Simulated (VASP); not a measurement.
# VASP 6.6.1, r²SCAN single-point calculation, LuP (strained zincblende)

INCAR

```
ENCUT = 520
SIGMA = 0.01
LREAL = .FALSE.
ISIF = 2
PREC = Accurate
ISMEAR = 0
LWAVE = .FALSE.
ALGO = Normal
IBRION = -1
LASPH = .TRUE.
LCHARG = .TRUE.
NBANDS = 14
NSW = 0
METAGGA = R2SCAN
LELF = .TRUE.
EDIFF = 1E-7
NELM = 120
```

KPOINTS

```
KPOINTS created by Atomic Simulation Environment
0
Gamma
8 8 8
0 0 0
```

KPOINTS_OPT

```
special points
6
Reciprocal
0.0000000000 0.0000000000 0.0000000000 1
-0.5000000000 -0.5000000000 0.0000000000 1
-0.3750000000 -0.3750000000 0.2500000000 1
-0.3750000000 0.0000000000 0.3750000000 1
0.0000000000 0.0000000000 0.5000000000 1
-0.5000000000 -0.2500000000 0.2500000000 1
```

POSCAR

```
Lu P
 1.0000000000000000
     0.0000000000000000    3.0687482069000001    3.0994356889999999
     3.0687482069000001    0.0000000000000000    3.0994356889999999
     3.0687482069000001    3.0687482069000001    0.0000000000000000
 Lu  P
   1   1
Cartesian
  0.0000000000000000  0.0000000000000000  0.0000000000000000
  1.5343741034500000  1.5343741034500000  1.5497178444999999
```

VASP ran with the recommended PBE PAW datasets (14 valence electrons in the cell).

Command

```
mpirun -np 1 vasp_std
```

OSZICAR

```
N       E                     dE             d eps       ncg     rms          rms(c)
DAV:   1     0.239061639964E+01    0.23906E+01   -0.64847E+03  2422   0.102E+03
DAV:   2    -0.497257213769E+02   -0.52116E+02   -0.48606E+02  2786   0.365E+02
DAV:   3    -0.521269311217E+02   -0.24012E+01   -0.23889E+01  2548   0.547E+01
DAV:   4    -0.521504736650E+02   -0.23543E-01   -0.23513E-01  2480   0.387E+00
DAV:   5    -0.521512647259E+02   -0.79106E-03   -0.79094E-03  2398   0.630E-01    0.237E+01
DAV:   6    -0.495794281066E+02    0.25718E+01   -0.16497E+00  2826   0.218E+01    0.140E+01
DAV:   7    -0.496214571864E+02   -0.42029E-01   -0.71144E-01  3110   0.861E+00    0.398E+00
DAV:   8    -0.496156492053E+02    0.58080E-02   -0.79185E-02  2996   0.312E+00    0.877E-01
DAV:   9    -0.496152210496E+02    0.42816E-03   -0.41030E-03  2800   0.548E-01    0.219E-01
DAV:  10    -0.496153776225E+02   -0.15657E-03   -0.90846E-04  2792   0.249E-01    0.146E-01
DAV:  11    -0.496153651491E+02    0.12473E-04   -0.15947E-04  2968   0.157E-01    0.512E-02
DAV:  12    -0.496153716121E+02   -0.64629E-05   -0.10256E-05  2506   0.238E-02    0.332E-03
DAV:  13    -0.496153712283E+02    0.38376E-06   -0.78903E-07  2792   0.109E-02    0.158E-03
DAV:  14    -0.496153710052E+02    0.22310E-06   -0.28711E-08  1342   0.316E-03    0.531E-04
DAV:  15    -0.496153709545E+02    0.50712E-07   -0.11246E-08  1204   0.173E-03
   1 F= -.49615371E+02 E0= -.49615371E+02  d E =-.690692E-18
       N       E                     dE             ncg
DAV:   1     0.449861408971E+03   -0.30983E+04      234
DAV:   2     0.156740315110E+03   -0.29312E+03      276
DAV:   3     0.143090501227E+03   -0.13650E+02      246
DAV:   4     0.142960000909E+03   -0.13050E+00      262
DAV:   5     0.142955996916E+03   -0.40040E-02      240
DAV:   6     0.142955898080E+03   -0.98837E-04      248
DAV:   7     0.142955895986E+03   -0.20934E-05      268
DAV:   8     0.142955895972E+03   -0.14446E-07      180
```

From OUTCAR

```
k-points           NKPTS =     59   k-points in BZ     NKDIM =     59   number of bands    NBANDS=     14

   NELECT =      14.0000    total number of electrons

   dimension x,y,z NGX =    32 NGY =   32 NGZ =   32
   dimension x,y,z NGXF=    64 NGYF=   64 NGZF=   64

  energy-cutoff  :      520.00
  volume of cell :       58.38
      direct lattice vectors                 reciprocal lattice vectors
     0.000000000  3.068748207  3.099435689    -0.162932885  0.162932885  0.161319689
     3.068748207  0.000000000  3.099435689     0.162932885 -0.162932885  0.161319689
     3.068748207  3.068748207  0.000000000     0.162932885  0.162932885 -0.161319689

 k-points in reciprocal lattice and weights: KPOINTS created by Atomic Simulation Env
   0.00000000  0.00000000  0.00000000       0.002
   0.12500000  0.00000000  0.00000000       0.016
   0.25000000  0.00000000  0.00000000       0.016
   0.37500000  0.00000000  0.00000000       0.016
   0.50000000  0.00000000  0.00000000       0.008
   0.12500000  0.12500000  0.00000000       0.004
   0.25000000  0.12500000  0.00000000       0.016
   0.37500000  0.12500000  0.00000000       0.016
   ...

 E-fermi :   1.0976

 k-point     1 :       0.0000    0.0000    0.0000
  band No.  band energies     occupation
      1     -25.5513      2.00000
      2     -25.5513      2.00000
      3     -25.5462      2.00000
      4      -8.1899      2.00000
      5       0.3219      2.00000
      6       0.3399      2.00000
      7       0.3399      2.00000
      8       4.6306      0.00000
      9       5.2989      0.00000
     10       5.3782      0.00000
     11       9.0503      0.00000
     12       9.1157      0.00000
     13       9.1157      0.00000
     14      10.8643      0.00000

 k-point     2 :       0.1250    0.0000    0.0000
  band No.  band energies     occupation
      1     -25.5589      2.00000
      2     -25.5525      2.00000
      3     -25.5486      2.00000
      4      -8.0765      2.00000
      5       0.0135      2.00000
      6       0.3804      2.00000
      7       0.3959      2.00000
      8       5.1677      0.00000
      9       5.2379      0.00000
     10       5.2555      0.00000
     11       8.6047      0.00000
     12       9.3150      0.00000
     13       9.3475      0.00000
     14      10.0502      0.00000

 k-point     3 :       0.2500    0.0000    0.0000
  band No.  band energies     occupation
      1     -25.5794      2.00000
      2     -25.5555      2.00000
      3     -25.5522      2.00000
      4      -7.7901      2.00000
      5      -0.5475      2.00000
      6       0.4936      2.00000
      7       0.5196      2.00000
      8       5.1198      0.00000
      9       5.1643      0.00000
     10       6.1417      0.00000
     11       7.5427      0.00000
     12       8.9402      0.00000
     13       8.9457      0.00000
     14       9.3154      0.00000

 k-point     4 :       0.3750    0.0000    0.0000
  band No.  band energies     occupation
      1     -25.6001      2.00000
      2     -25.5584      2.00000
      3     -25.5555      2.00000
      4      -7.4831      2.00000
      5      -0.9442      2.00000
      6       0.5836      2.00000
      7       0.6215      2.00000
      8       5.3955      0.00000
      9       5.4137      0.00000
     10       5.6068      0.00000
     11       7.1893      0.00000
     12       7.8653      0.00000
     13       7.8697      0.00000
     14      10.3623      0.00000

 k-point     5 :       0.5000    0.0000    0.0000
  band No.  band energies     occupation
      1     -25.6086      2.00000
      2     -25.5596      2.00000
      3     -25.5568      2.00000
      4      -7.3491      2.00000
      5      -1.0758      2.00000
      6       0.6127      2.00000
      7       0.6558      2.00000
      8       5.1593      0.00000
      9       5.7531      0.00000
     10       5.7532      0.00000
     11       7.0788      0.00000
     12       7.1903      0.00000
     13       7.2055      0.00000
     14      11.7156      0.00000

 k-point     6 :       0.1250    0.1250    0.0000
  band No.  band energies     occupation
      1     -25.5550      2.00000
      2     -25.5543      2.00000
      3     -25.5543      2.00000
      4      -8.0396      2.00000
      5      -0.0840      2.00000
      6       0.4181      2.00000
      7       0.4181      2.00000
      8       4.7817      0.00000
      9       5.4348      0.00000
     10       5.5397      0.00000
     11       8.9128      0.00000
     12       8.9128      0.00000
     13       9.4145      0.00000
     14       9.5974      0.00000

 k-point     7 :       0.2500    0.1250    0.0000
  band No.  band energies     occupation
      1     -25.5722      2.00000
      2     -25.5576      2.00000
      3     -25.5553      2.00000
      4      -7.8105      2.00000
      5      -0.4982      2.00000
      6       0.4864      2.00000
      7       0.5289      2.00000
      8       4.4723      0.00000
      9       5.6316      0.00000
     10       6.3277      0.00000
     11       7.6987      0.00000
     12       8.4986      0.00000
     13       9.1002      0.00000
     14      10.0186      0.00000

 k-point     8 :       0.3750    0.1250    0.0000
  band No.  band energies     occupation
      1     -25.5927      2.00000
      2     -25.5606      2.00000
      3     -25.5588      2.00000
      4      -7.5068      2.00000
      5      -0.8407      2.00000
      6       0.4840      2.00000
      7       0.6471      2.00000
      8       4.5579      0.00000
      9       5.7605      0.00000
     10       5.8035      0.00000
     11       7.6457      0.00000
     12       7.6654      0.00000
     13       8.7304      0.00000
     14      10.1854      0.00000

 k-point     9 :       0.5000    0.1250    0.0000
  band No.  band energies     occupation
      1     -25.6051      2.00000
      2     -25.5620      2.00000
      3     -25.5614      2.00000
      4      -7.3100      2.00000
      5      -0.9710      2.00000
      6       0.4157      2.00000
      7       0.7095      2.00000
      8       4.7085      0.00000
      9       5.4017      0.00000
     10       5.7976      0.00000
     11       7.2601      0.00000
     12       7.6099      0.00000
     13       7.9152      0.00000
     14      11.6634      0.00000

 k-point    10 :      -0.3750    0.1250    0.0000
  band No.  band energies     occupation
      1     -25.6032      2.00000
      2     -25.5623      2.00000
      3     -25.5596      2.00000
      4      -7.3537      2.00000
      5      -0.9265      2.00000
      6       0.3816      2.00000
      7       0.7009      2.00000
      8       4.9876      0.00000
      9       5.1940      0.00000
     10       5.7296      0.00000
     11       7.3814      0.00000
     12       7.7866      0.00000
     13       8.0388      0.00000
     14      10.9717      0.00000

 k-point    11 :      -0.2500    0.1250    0.0000
  band No.  band energies     occupation
      1     -25.5886      2.00000
      2     -25.5587      2.00000
      3     -25.5563      2.00000
      4      -7.6069      2.00000
      5      -0.7109      2.00000
      6       0.4017      2.00000
      7       0.6153      2.00000
      8       4.8211      0.00000
      9       5.4914      0.00000
     10       5.9957      0.00000
     11       7.5035      0.00000
     12       8.1326      0.00000
     13       9.1579      0.00000
     14       9.7248      0.00000

 k-point    12 :      -0.1250    0.1250    0.0000
  band No.  band energies     occupation
      1     -25.5708      2.00000
      2     -25.5534      2.00000
      3     -25.5525      2.00000
      4      -7.9038      2.00000
      5      -0.3255      2.00000
      6       0.4045      2.00000
      7       0.4833      2.00000
      8       4.8979      0.00000
      9       5.3230      0.00000
     10       5.9918      0.00000
     11       7.9876      0.00000
     12       8.5965      0.00000
     13       9.8927      0.00000
     14      10.1022      0.00000

 k-point    13 :       0.2500    0.2500    0.0000
  band No.  band energies     occupation
      1     -25.5760      2.00000
      2     -25.5615      2.00000
      3     -25.5615      2.00000
      4      -7.6571      2.00000
      5      -0.7573      2.00000
      6       0.6354      2.00000
      7       0.6354      2.00000
      8       3.8606      0.00000
      9       5.9816      0.00000
     10       6.9485      0.00000
     11       7.7392      0.00000
     12       7.9960      0.00000
     13       7.9960      0.00000
     14      10.2816      0.00000

 ...

  Total       -0.3109272     -0.3109272     -0.3632406      0.0000000      0.0000000      0.0000000
  in kB       -8.5336374     -8.5336374     -9.9694190      0.0000000      0.0000000      0.0000000
  external PRESSURE =      -9.0122312 kB  Pullay stress =       0.0000000 kB

 POSITION                                       TOTAL-FORCE (eV/Angst)
 -----------------------------------------------------------------------------------
      0.00000      0.00000      0.00000         0.000000     -0.000000     -0.000000
      1.53437      1.53437      1.54972        -0.000000      0.000000      0.000000
 -----------------------------------------------------------------------------------
    total drift:                                0.000001      0.000001      0.000000

  FREE ENERGIE OF THE ION-ELECTRON SYSTEM (eV)
  ---------------------------------------------------
  free  energy   TOTEN  =       -49.6153709545 eV

  energy  without entropy=      -49.6153709545  energy(sigma->0) =      -49.61537095
```

The gap between bands v and c is 1.98 eV and the least direct gap is 1.98 eV. The pressure is -0.9 GPa.

Band v is the last that the valence electrons fill when counted band by band, and c is the next.

The run took about 1.9 min on one core of a shared host (Intel Xeon Platinum 8488C) and held 0.22 GiB at most.
